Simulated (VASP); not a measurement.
Calculation: r2SCAN meta-GGA with spin-orbit coupling, VASP's PBE PAW potentials (set 64) (plane waves; VASP).

VASP ran on this input.

File POSCAR:
```
CdI2
1
    2.1428263400    -3.7114843900     0.0000000000
    2.1428263400     3.7114843900     0.0000000000
    0.0000000000     0.0000000000     7.0640959908
Cd I
1 2
Direct
  0.0000000000   0.0000000000   0.0000000000
  0.3333330000   0.6666670000   0.2429365686
  0.6666670000   0.3333330000   0.7570634314
```

**KPOINTS**
```
Automatic mesh
0
Gamma
6 6 3
0 0 0
```

**INCAR**
```
SYSTEM = CdI2
PREC = Accurate; ENCUT = 400; LREAL = .FALSE.
LASPH = .TRUE.
EDIFF = 1E-6; NELM = 100; ALGO = Normal
LMAXMIX = 4; LMIXTAU = .TRUE.
ISMEAR = 0; SIGMA = 0.05
METAGGA = R2SCAN; GGA_COMPAT = .FALSE.
MAGMOM = 0 0 0 0 0 0 0 0 0
LSORBIT = .TRUE.
LWAVE = .FALSE.; LCHARG = .FALSE.
```

### KPOINTS_OPT
```
k-points along high-symmetry lines
5
Line-mode
Reciprocal
  0.000000   0.000000   0.000000 ! GAMMA
  0.500000  -0.000000   0.000000 ! M

  0.500000  -0.000000   0.000000 ! M
  0.333333   0.333333   0.000000 ! K

  0.333333   0.333333   0.000000 ! K
  0.000000   0.000000   0.000000 ! GAMMA

  0.000000   0.000000   0.000000 ! GAMMA
  0.000000   0.000000   0.500000 ! A

  0.000000   0.000000   0.500000 ! A
  0.500000  -0.000000   0.500000 ! L

  0.500000  -0.000000   0.500000 ! L
  0.333333   0.333333   0.500000 ! H

  0.333333   0.333333   0.500000 ! H
  0.000000   0.000000   0.500000 ! A

  0.500000  -0.000000   0.500000 ! L
  0.500000  -0.000000   0.000000 ! M

  0.333333   0.333333   0.500000 ! H
  0.333333   0.333333   0.000000 ! K
```

POTCAR, in this order: Cd I (PBE.64 set). Program: vasp_ncl.

What VASP printed:

File OSZICAR:
```
       N       E                     dE             d eps       ncg     rms          rms(c)
DAV:   1     0.820723868975E+02    0.82072E+02   -0.99011E+03  1156   0.108E+03
DAV:   2    -0.675122868917E+02   -0.14958E+03   -0.14476E+03  1386   0.265E+02
DAV:   3    -0.775249858077E+02   -0.10013E+02   -0.99775E+01  1342   0.697E+01
DAV:   4    -0.776787149073E+02   -0.15373E+00   -0.15365E+00  1474   0.852E+00
DAV:   5    -0.776815596505E+02   -0.28447E-02   -0.28445E-02  1382   0.114E+00    0.758E+00
DAV:   6    -0.720473181727E+02    0.56342E+01   -0.30321E+00  1282   0.235E+01    0.807E+00
DAV:   7    -0.723211953926E+02   -0.27388E+00   -0.30687E-01  1244   0.649E+00    0.594E+00
DAV:   8    -0.714721508037E+02    0.84904E+00   -0.33230E-01  1186   0.545E+00    0.188E+00
DAV:   9    -0.715835563143E+02   -0.11141E+00   -0.18172E-01  1174   0.386E+00    0.736E-01
DAV:  10    -0.715500783890E+02    0.33478E-01   -0.13727E-02  1316   0.106E+00    0.591E-01
DAV:  11    -0.715962798208E+02   -0.46201E-01   -0.12068E-01  1180   0.320E+00    0.543E-01
DAV:  12    -0.716368490841E+02   -0.40569E-01   -0.17317E-02  1174   0.116E+00    0.308E-01
DAV:  13    -0.716346157051E+02    0.22334E-02   -0.19576E-03  1214   0.447E-01    0.298E-01
DAV:  14    -0.716426654072E+02   -0.80497E-02   -0.70044E-03  1200   0.818E-01    0.432E-02
DAV:  15    -0.716428591521E+02   -0.19374E-03   -0.91219E-04  1234   0.195E-01    0.618E-02
DAV:  16    -0.716429727315E+02   -0.11358E-03   -0.52910E-05  1350   0.650E-02    0.506E-02
DAV:  17    -0.716429794231E+02   -0.66916E-05   -0.17797E-05  1228   0.399E-02    0.267E-02
DAV:  18    -0.716429667449E+02    0.12678E-04   -0.14457E-05  1208   0.336E-02    0.979E-03
DAV:  19    -0.716429958782E+02   -0.29133E-04   -0.17626E-05  1224   0.401E-02    0.499E-03
DAV:  20    -0.716429961574E+02   -0.27927E-06   -0.68218E-07   908   0.736E-03
   1 F= -.71642996E+02 E0= -.71642996E+02  d E =-.570584E-13  mag=    -0.0000     0.0000    -0.0000
       N       E                     dE             ncg
       N       E                     dE             ncg
       N       E                     dE             ncg
```

**OUTCAR**
```
------------------------ aborting loop because EDIFF is reached ----------------------------------------
  FORCE on cell =-STRESS in cart. coord.  units (eV):
  Direction    XX          YY          ZZ          XY          YZ          ZX
  --------------------------------------------------------------------------------------
  Total        0.0451334      0.0451334      0.0829796     -0.0000000      0.0000000     -0.0000000
  in kB        0.6435574      0.6435575      1.1832064     -0.0000000      0.0000000     -0.0000000
  external PRESSURE =       0.8234405 kB  Pullay stress =       0.0000000 kB
  volume of cell :      112.36
      direct lattice vectors                 reciprocal lattice vectors
     2.142826340 -3.711484390  0.000000000     0.233336687 -0.134716989  0.000000000
     2.142826340  3.711484390  0.000000000     0.233336687  0.134716989  0.000000000
     0.000000000  0.000000000  7.064095991     0.000000000  0.000000000  0.141560930
 POSITION                                       TOTAL-FORCE (eV/Angst)
 -----------------------------------------------------------------------------------
      0.00000      0.00000      0.00000         0.000000     -0.000000      0.000000
      2.14283      1.23716      1.71613         0.000000      0.000000      0.009159
      2.14283     -1.23716      5.34797        -0.000000     -0.000000     -0.009159
 -----------------------------------------------------------------------------------
    total drift:                               -0.000000      0.000000      0.000000
  FREE ENERGIE OF THE ION-ELECTRON SYSTEM (eV)
  ---------------------------------------------------
  free  energy   TOTEN  =       -71.6429961574 eV

  energy  without entropy=      -71.6429961574  energy(sigma->0) =      -71.64299616

 Ion:    1  E_soc:     -0.0524642

 Ion:    2  E_soc:     -0.2543534

 Ion:    3  E_soc:     -0.2543534
```
(Selected blocks of OUTCAR.)

The compound is CdI2 in the 1T layered structure. It was relaxed first, which changed the volume by +5 %.
